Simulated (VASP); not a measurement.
OSZICAR of a VASP run on KI (rock salt):

OSZICAR:
```
       N       E                     dE             d eps       ncg     rms          rms(c)
DAV:   1     0.802330268116E+02    0.80233E+02   -0.58313E+03    72   0.927E+02
DAV:   2    -0.618098601494E+00   -0.80851E+02   -0.77602E+02    84   0.230E+02
DAV:   3    -0.526137436793E+01   -0.46433E+01   -0.46271E+01    96   0.495E+01
DAV:   4    -0.551009865575E+01   -0.24872E+00   -0.24864E+00   116   0.103E+01
DAV:   5    -0.551370761193E+01   -0.36090E-02   -0.36083E-02   104   0.108E+00    0.309E+00
DAV:   6    -0.540653488994E+01    0.10717E+00   -0.15253E-01    80   0.218E+00    0.227E+00
DAV:   7    -0.539963956745E+01    0.68953E-02   -0.17829E-01    80   0.222E+00    0.913E-01
DAV:   8    -0.540711412827E+01   -0.74746E-02   -0.19346E-02    80   0.959E-01    0.126E-01
DAV:   9    -0.540760918724E+01   -0.49506E-03   -0.15058E-03    96   0.224E-01    0.641E-02
DAV:  10    -0.540789549566E+01   -0.28631E-03   -0.36197E-04    84   0.135E-01    0.145E-02
DAV:  11    -0.540790227367E+01   -0.67780E-05   -0.22099E-05    96   0.298E-02    0.990E-03
DAV:  12    -0.540790500852E+01   -0.27348E-05   -0.64476E-06    64   0.152E-02    0.546E-03
DAV:  13    -0.540790541712E+01   -0.40860E-06   -0.44394E-07    60   0.485E-03
   1 F= -.54079054E+01 E0= -.54079054E+01  d E =-.157011E-14
```

Task: Which electronic solver shows in the log?

Result: It is blocked Davidson (ALGO = Normal, or the opening steps of other solvers). The INCAR had ALGO = Normal.

Task: Can the final energy be trusted as converged?

Result: Only as far as self-consistency goes. The k-mesh is coarse (KSPACING = 0.8, three irreducible k-points), and the log can't show whether the energy is converged with it. The electronic loop met its threshold and stopped with EDIFF = 1E-6, NELM = 100 (PBE GGA, plane waves, VASP's PBE PAW potentials (set 64)).

The compound is KI in the rock salt structure. The cell was not relaxed at this level. The run is one of a series of settings (KGAMMA = .TRUE., KSPACING = 0.8, KPOINTS file removed against the base run), some of them coarse on purpose.
